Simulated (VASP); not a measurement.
These are PBE GGA, VASP's PBE PAW potentials (set 64) (plane waves; VASP) values and carry that method's errors.

A VASP calculation is set up with these files.

### INCAR
```
# general
SYSTEM = Al(211) slab
PREC   = Normal
ENCUT  = 400
LREAL  = .FALSE.
LASPH  = .TRUE.

# electronic loop
EDIFF  = 1E-6
NELM   = 100
NELMIN = 4
ALGO   = Normal

# smearing
ISMEAR = 1
SIGMA  = 0.1

# functional
GGA    = PE

# output
LWAVE  = .FALSE.
LCHARG = .FALSE.
LORBIT = 11
LVHAR  = .TRUE.

# other
LDIPOL = .TRUE.
IDIPOL = 3
DIPOL  = 0.5 0.5 0.5
```

POSCAR:
```
Al(211) slab
1
    6.9901529648     0.0000000000     0.0000000000
    0.0000000000     2.8537174425     0.0000000000
    0.0000000000     0.0000000000    24.8328519161
Al
12
Direct
  0.6706670219   0.2500000000   0.3175928064
  0.9949554431   0.7500000000   0.3511127369
  0.3329721585   0.2500000000   0.3791602736
  0.6649178391   0.7500000000   0.4174206467
  0.9978271239   0.2500000000   0.4499419399
  0.3336987681   0.7500000000   0.4820720558
  0.6663012319   0.2500000000   0.5179279442
  0.0021728761   0.7500000000   0.5500580601
  0.3350821609   0.2500000000   0.5825793533
  0.6670278415   0.7500000000   0.6208397264
  0.0050445569   0.2500000000   0.6488872631
  0.3293329781   0.7500000000   0.6824071936
```

### KPOINTS
```
Automatic
0
gamma
4 10 1
0 0 0
```

POTCAR, in this order: Al (PBE.64 set). Program: vasp_std. Read from the step before: WAVECAR.

**Question.** What does the run give for the energy per atom (σ→0), band gap (on the k-mesh)?

**Answer.** 
```json
{
  "energy per atom (σ→0)": "-3.554 eV/atom",
  "band gap (on the k-mesh)": "none (metal, semimetal or under 0.01 eV)"
}
```

**OSZICAR**
```
       N       E                     dE             d eps       ncg     rms          rms(c)
DAV:   1    -0.426510211265E+02   -0.42651E+02   -0.43897E-04   972   0.758E-02    0.200E-02
DAV:   2    -0.426509600239E+02    0.61103E-04   -0.73667E-04   969   0.102E-01    0.112E-02
DAV:   3    -0.426509425813E+02    0.17443E-04   -0.88965E-05  1045   0.425E-02    0.230E-03
DAV:   4    -0.426509430407E+02   -0.45944E-06   -0.10413E-05  1136   0.137E-02    0.132E-03
DAV:   5    -0.426509429845E+02    0.56184E-07   -0.11096E-06   658   0.573E-03
   1 F= -.42650943E+02 E0= -.42651434E+02  d E =0.147418E-02
```

The cell is a thin slab with vacuum, built from Al (fcc): (211) face.
